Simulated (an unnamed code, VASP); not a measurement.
# Zr2CO2 (twisted Zr2CO2 MXene bilayer, 38.21 deg): VASP beside the unnamed code

One calculation is typed for both programs; each brings its own data sets. How far apart do they land? The cell is taken from a series of runs on this material, whose earlier steps may have relaxed, scaled, displaced or heated it; both programs get it as it stands.

Main program and level: unnamed code; plane waves, with VASP 6.6.1 beside it; revPBE with D4.

## (1) The starting structure

The cell holds 70 atoms: 14 C, 28 Zr and 28 O. Cell: a = 8.757 Å, b = 8.757 Å, c = 26.080 Å, α = 90.0°, β = 90.0°, γ = 120.0°. It derives from Zr2CO2 (Zr2CO2 MXene). As first built, before any earlier steps moved the atoms or strained the cell (in the runner's words): Zr2CO2 MXene (a = 3.31 A) under Zr2CO2 MXene (a = 3.31 A), bilayer, commensurate cell of 7 unit cells a layer, twist 38.21 deg; facing atoms 2.88 A apart;; flat layers, displaced by a Gaussian of 0.01 A. Vacuum lies along c.

## (2) the unnamed code: single point, revPBE with D4

The unnamed code runs on its default PAW (the set named soft_2) files.

With cell and atoms fixed, the geometry can't cause a difference; cores, projectors, grids and the points listed under the comparison can.

input.yaml

```yaml
crystal:
  lattice:
    - [8.7574, 0.0, 0.0]
    - [-4.3787, 7.58413, 0.0]
    - [0.0, 0.0, 26.08]
  atoms:
    - { symbol: C, position: [0.00189, 0.00133, 0.35697] }
    - { symbol: Zr, position: [0.18967, 0.23873, 0.40905] }
    - { symbol: Zr, position: [0.23769, 0.04654, 0.30425] }
    - { symbol: O, position: [0.23706, 0.04875, 0.44412] }
    - { symbol: O, position: [0.18888, 0.23802, 0.26748] }
    - { symbol: C, position: [0.14179, 0.42851, 0.35612] }
    - { symbol: Zr, position: [0.33451, 0.66783, 0.40874] }
    - { symbol: Zr, position: [0.38188, 0.47526, 0.30355] }
    - { symbol: O, position: [0.38042, 0.47542, 0.44462] }
    - { symbol: O, position: [0.33378, 0.66613, 0.26826] }
    - { symbol: C, position: [0.28951, 0.86059, 0.35608] }
    - { symbol: Zr, position: [0.47645, 0.09567, 0.40835] }
    - { symbol: Zr, position: [0.5231, 0.90727, 0.30457] }
    - { symbol: O, position: [0.52387, 0.904, 0.44504] }
    - { symbol: O, position: [0.47624, 0.0969, 0.26731] }
    - { symbol: C, position: [0.42885, 0.28734, 0.35657] }
    - { symbol: Zr, position: [0.61929, 0.5236, 0.4089] }
    - { symbol: Zr, position: [0.66713, 0.33364, 0.30375] }
    - { symbol: O, position: [0.66658, 0.33279, 0.44519] }
    - { symbol: O, position: [0.61916, 0.52475, 0.26797] }
    - { symbol: C, position: [0.57193, 0.71503, 0.35641] }
    - { symbol: Zr, position: [0.76176, 0.95366, 0.4098] }
    - { symbol: Zr, position: [0.80965, 0.76376, 0.30345] }
    - { symbol: O, position: [0.80925, 0.76028, 0.44456] }
    - { symbol: O, position: [0.7624, 0.95308, 0.26923] }
    - { symbol: C, position: [0.71303, 0.14236, 0.35684] }
    - { symbol: Zr, position: [0.90815, 0.38366, 0.409] }
    - { symbol: Zr, position: [0.95219, 0.19012, 0.30376] }
    - { symbol: O, position: [0.95166, 0.1903, 0.44476] }
    - { symbol: O, position: [0.90325, 0.38175, 0.2685] }
    - { symbol: C, position: [0.85595, 0.57092, 0.35706] }
    - { symbol: Zr, position: [0.04778, 0.80603, 0.40927] }
    - { symbol: Zr, position: [0.09487, 0.61831, 0.30341] }
    - { symbol: O, position: [0.09439, 0.61969, 0.44484] }
    - { symbol: O, position: [0.05047, 0.81161, 0.26802] }
    - { symbol: C, position: [0.74078, 0.74123, 0.64339] }
    - { symbol: Zr, position: [0.50249, 0.55071, 0.69492] }
    - { symbol: Zr, position: [0.55019, 0.78795, 0.59072] }
    - { symbol: O, position: [0.54738, 0.78893, 0.73178] }
    - { symbol: O, position: [0.50322, 0.55131, 0.55495] }
    - { symbol: C, position: [0.59821, 0.0293, 0.64343] }
    - { symbol: Zr, position: [0.35877, 0.83928, 0.69662] }
    - { symbol: Zr, position: [0.40685, 0.07422, 0.59162] }
    - { symbol: O, position: [0.4049, 0.07423, 0.7319] }
    - { symbol: O, position: [0.35848, 0.83759, 0.55522] }
    - { symbol: C, position: [0.31127, 0.59844, 0.64317] }
    - { symbol: Zr, position: [0.07179, 0.40785, 0.69595] }
    - { symbol: Zr, position: [0.12214, 0.64608, 0.59079] }
    - { symbol: O, position: [0.12098, 0.64365, 0.73164] }
    - { symbol: O, position: [0.07367, 0.40787, 0.55445] }
    - { symbol: C, position: [0.45414, 0.31291, 0.64347] }
    - { symbol: Zr, position: [0.21769, 0.12602, 0.69591] }
    - { symbol: Zr, position: [0.26267, 0.35914, 0.59104] }
    - { symbol: O, position: [0.26448, 0.36002, 0.73249] }
    - { symbol: O, position: [0.21586, 0.12142, 0.55518] }
    - { symbol: C, position: [0.16707, 0.8821, 0.64344] }
    - { symbol: Zr, position: [0.92962, 0.69302, 0.69639] }
    - { symbol: Zr, position: [0.97668, 0.93076, 0.59115] }
    - { symbol: O, position: [0.97985, 0.93226, 0.7313] }
    - { symbol: O, position: [0.92756, 0.69176, 0.55527] }
    - { symbol: C, position: [0.88246, 0.45448, 0.64291] }
    - { symbol: Zr, position: [0.64759, 0.26554, 0.69635] }
    - { symbol: Zr, position: [0.69439, 0.50554, 0.59008] }
    - { symbol: O, position: [0.68974, 0.50428, 0.73219] }
    - { symbol: O, position: [0.64553, 0.2662, 0.55549] }
    - { symbol: C, position: [0.0264, 0.17191, 0.64298] }
    - { symbol: Zr, position: [0.78769, 0.97802, 0.69539] }
    - { symbol: Zr, position: [0.83477, 0.21686, 0.59143] }
    - { symbol: O, position: [0.83638, 0.21756, 0.73222] }
    - { symbol: O, position: [0.78631, 0.97927, 0.55454] }
kpoints:
  mp_grid: { grid: [3, 3, 1] }
hamiltonian:
  xc: revpbe
  dispersion: d4
scf:
  occupations: { method: fermi_dirac, width: 0.025 }
output:
  forces: true
```

Run with:

```bash
$ dft run input.yaml --threads 4 --pin off --max-ram 15872MiB --backend cpu --events-out ev --progress --plain --runs-dir out
```

Numbers of over 12 decimals in the logs are rounded to 6 here.

What it wrote:

```text
Engine: dft, aarch64-unknown-linux-gnu
Pseudopotentials: kind: paw
Pseudopotential: C, paw, valence charge 4, recommended cutoff 420 eV (normal), C.paw
Pseudopotential: Zr, paw, valence charge 12, recommended cutoff 420 eV (normal), Zr.paw
Pseudopotential: O, paw, valence charge 6, recommended cutoff 420 eV (normal), O.paw
Functional definition: revPBE
  parameter kappa = 1.245
  parameter beta = 0.066725
  exchange = pbe_x(kappa = kappa, mu = beta*pi^2/3)
  correlation = pbe_c(beta = beta)
Crystal: 70 atoms, lattice volume = 1732.162 Å³
Basis set: ecut = 420 eV, 33921 PW (Γ), exchange–correlation on 120×120×360 points (8 copies of the dense FFT grid, shifted against one another)
Bands: 350, of which v1, the nominal top of the filled ones, is band 280 counted from 1 (279 counted from 0)
Symmetry: 1 space group operations
Space group: P1 (ITA 1), of the structure as read, at distance tolerance 1.2e-4 Å
k-points: 5 of 9 (time reversal used)
Non-local potential: C, projectors of the file, l = 0: 2, l = 1: 2, l = 2: 1
Non-local potential: Zr, projectors of the file, l = 0: 3, l = 1: 2, l = 2: 2, l = 3: 2
Non-local potential: O, projectors of the file, l = 0: 2, l = 1: 2, l = 2: 1
PAW form: soft (Blöchl's): semilocal exchange-correlation on the pseudo side does not see the compensation charge
PAW frozen core: C, regenerated for the run's functional, and the local potential with it (the file was generated under x = pbe(κ = 0.804, μ = 0.219515), c = pbe(β = 0.066725))
PAW frozen core: Zr, regenerated for the run's functional, and the local potential with it (the file was generated under x = pbe(κ = 0.804, μ = 0.219515), c = pbe(β = 0.066725))
PAW frozen core: O, regenerated for the run's functional, and the local potential with it (the file was generated under x = pbe(κ = 0.804, μ = 0.219515), c = pbe(β = 0.066725))
PAW one-centre angular grid: C, 110 points (default); XC on 64 Gauss nodes
PAW one-centre angular grid: Zr, 590 points (default); XC on 64 Gauss nodes
PAW one-centre angular grid: O, 110 points (default); XC on 64 Gauss nodes
Initial density: superposition of atomic densities (neutral atoms: chi_scale 0, normalization atom), corrected by the library's trained network
Initial wavefunctions: pseudopotential atomic-orbital guess
Functional: x = revpbe(κ = 1.245, μ = 0.219515), c = pbe(β = 0.066725)
SCF iter   1: F=—  HF=-136841.271458 eV  |F-HF|=—  |Δ(HF+E_count)|=         —  Δρ=4.12e-3  dr2=5.07e-1  ethr=1.77e-3  ⟨swp⟩=7.0  Hψ=7232  notcnv=0  defer=204
preconditioner: auto → Resta (q_TF=auto, 2.260 Å⁻¹)  ε∞=4.0  [insulator: Δε(μ)=1.164 eV  Ē_g=9.499 eV  σ=0.025 eV  W_gap=1.00  n_scr=348 (ndim 8)  ℏωp=16.4 eV  f_vac=0.455  D(μ)=0.00/eV (n_scr^D=0)  ε∞_Penn≈4.0  vacuum switching on, ρ_ref=6.5e-3 e/Å³]
SCF iter   2: F=—  HF=-136841.199756 eV  |F-HF|=—  |Δ(HF+E_count)|=   7.17e-2  Δρ=2.17e-3  dr2=8.33e-2  ethr=9.05e-5  ⟨swp⟩=2.2  Hψ=2786  notcnv=0  defer=280
SCF iter   3: F=—  HF=-136841.195864 eV  |F-HF|=—  |Δ(HF+E_count)|=   3.89e-3  Δρ=1.14e-3  dr2=3.26e-2  ethr=1.49e-5  ⟨swp⟩=2.0  Hψ=2241  notcnv=0  defer=155
automatic band count: iteration 3 solves 325 bands in place of 350: the levels show a gap, and the empty bands left out lie too high to hold charge; the band table lists the bands solved (type scf.n_extra_bands for more)
SCF iter   4: F=—  HF=-136841.200445 eV  |F-HF|=—  |Δ(HF+E_count)|=   4.58e-3  Δρ=6.95e-4  dr2=1.55e-2  ethr=5.82e-6  ⟨swp⟩=2.2  Hψ=2285  notcnv=0  defer=155
SCF iter   5: F=—  HF=-136841.198976 eV  |F-HF|=—  |Δ(HF+E_count)|=   1.47e-3  Δρ=1.88e-4  dr2=6.83e-4  ethr=2.77e-6  ⟨swp⟩=2.4  Hψ=2252  notcnv=0  defer=155
SCF iter   6: F=—  HF=-136841.199308 eV  |F-HF|=—  |Δ(HF+E_count)|=   3.31e-4  Δρ=1.30e-4  dr2=3.69e-4  ethr=1.22e-7  ⟨swp⟩=3.0  Hψ=2742  notcnv=0  defer=155
SCF iter   7: F=—  HF=-136841.199405 eV  |F-HF|=—  |Δ(HF+E_count)|=   9.72e-5  Δρ=3.59e-5  dr2=2.20e-5  ethr=6.59e-8  ⟨swp⟩=2.0  Hψ=2217  notcnv=0  defer=155
SCF iter   8: F=—  HF=-136841.200261 eV  |F-HF|=—  |Δ(HF+E_count)|=   8.56e-4  Δρ=1.96e-5  dr2=7.32e-6  ethr=3.93e-9  ⟨swp⟩=2.0  Hψ=2432  notcnv=0  defer=155
SCF iter   9: F=—  HF=-136841.200262 eV  |F-HF|=—  |Δ(HF+E_count)|=   5.91e-7  Δρ=8.90e-6  dr2=2.01e-6  ethr=1.31e-9  ⟨swp⟩=2.0  Hψ=2302  notcnv=0  defer=155
SCF iter  10: F=—  HF=-136841.200261 eV  |F-HF|=—  |Δ(HF+E_count)|=   2.15e-7  Δρ=2.72e-6  dr2=1.43e-7  ethr=3.59e-10  ⟨swp⟩=2.2  Hψ=2308  notcnv=0  defer=155
SCF iter  11: F=-136841.200261 eV  HF=-136841.200261 eV  |F-HF|=3.02e-8  |Δ(HF+E_count)|=   5.68e-8  Δρ=1.75e-6  dr2=6.02e-8  ethr=1.79e-11  ⟨swp⟩=4.0  Hψ=5284  notcnv=0
SCF 1 converged in 11 iterations: F = -136841.200261 eV  dr2 = 6.02e-8
  greatest PAW one-centre occupation: 0.995 electrons in one spin orbital (limit 2), on the Zr atom at site 62 (counted from 0), in its partial waves of l = 0
SCF converged after 11 iterations
Free energy (F): -136841.200261 eV
Harris-Foulkes:  -136841.200261 eV  (|F-HF|=3.02e-8)
Internal energy: -136841.200261 eV  (E = F + TS)
E sigma→0 (E₀):  -136841.200261 eV
Fermi energy:    4.383776 eV
--- Per-component energies (eV) ---
  E_band       = -7144.249397
  E_kinetic    = 15523.892095
  E_local      = -416652.727318  (includes V_loc(G=0)·N_el)
  E_nonlocal   = 3815.337636
  E_hartree    = 201155.978080
  E_xc         = -7332.412271
  E_vxc        = -8886.388767  (∫ρ·V_xc dr)
  E_paw        = -88654.195177  (= ΣΔE_a)
  E_vpaw       = -3256.416506  (= ΣTr[D̂ρ^β])
  E_aug_tail   = 0.068634  (compensation charges beyond the density's cutoff)
  E_ewald      = 155327.017557
  E_disp       = -21.998215  (pairwise vdW)
  E_core_change = -2.161281  (= ΣΔE_core)
  E_smearing   = -0.000000  (= −TS)
  E_closure    = 0.000000  (closes the sum)
  Σ components = -136841.200261   (vs F -136841.200261, Δ=0.00e0)
--- Forces (eV/Å), atoms counted from 1 ---
  atom   1  C     -0.17734925    -0.11070378    -0.29171158
  atom   2  Zr     0.22545131    -0.19433247     0.64975913
  atom   3  Zr    -0.12340231     0.28219622    -0.73552692
  atom   4  O      0.20578557    -0.17252385    -0.22212161
  atom   5  O      0.07478294     0.01028024     0.39544776
  atom   6  C     -0.00549713     0.12132108     0.12740947
  atom   7  Zr     0.31473595    -0.11075527     0.62789802
  atom   8  Zr    -0.17756624     0.11270259    -0.60758416
  atom   9  O     -0.15706549     0.12346497    -0.27178720
  atom  10  O     -0.13280714     0.06255416     0.23905168
  atom  11  C     -0.20098523    -0.34309082     0.13586640
  atom  12  Zr    -0.05360217     0.25350920     1.00801256
  atom  13  Zr     0.16080007    -0.23262822    -0.80125488
  atom  14  O     -0.05561471     0.02775012    -0.26525243
  atom  15  O      0.06469818    -0.03609189     0.41025073
  atom  16  C      0.07335613    -0.11170818    -0.13790741
  atom  17  Zr    -0.00296773    -0.06598575     0.74624893
  atom  18  Zr    -0.20493804    -0.02293778    -0.50659679
  atom  19  O      0.01260895     0.10614956    -0.50544809
  atom  20  O      0.09383867     0.00883136     0.20863491
  atom  21  C     -0.06672731    -0.03156508     0.04558547
  atom  22  Zr     0.18171867    -0.19793473     0.58944056
  atom  23  Zr     0.05783336    -0.07519729    -0.28767168
  atom  24  O      0.00366315     0.15659805    -0.18017118
[...]
atom  63  Zr    -0.04331493    -0.54935055    -0.60552936
  atom  64  O      0.31459161    -0.06974254    -0.36682327
  atom  65  O     -0.05601324    -0.13728000     0.35623446
  atom  66  C     -0.01062049    -0.26653539     0.14068198
  atom  67  Zr    -0.12944193     0.04380658     0.92520797
  atom  68  Zr    -0.01946336     0.14989654    -1.06029325
  atom  69  O     -0.06068623    -0.06963381    -0.30754394
  atom  70  O      0.10622558    -0.09512182     0.36762259
  max |Σ_I F_I| component: 1.09e-4 eV/Å
```

The job ended after 2.3 min (4 threads of Arm Neoverse V1, shared host; peak memory 9.6 GiB).

The column dr2 measures how far the density is from self-consistency, as an energy; F and HF (Harris–Foulkes) agree once it is small.

(Part 1 of 2 ends here.)

[Lines on the potential files, build, host, timing and source positions are cut from VASP's logs without a mark.]

[Logs are printed without paths, hosts, clocks, repeated set-up lines and the standing remarks that a program may print on its own settings, such as how far it seeks lower states.]

[Hosts, paths, dates, database ids (printed as entryN), source tags and the programs' standing remarks are cut or masked in the printed files.]

[VASP runs that did not converge can be left out without a line of their own.]
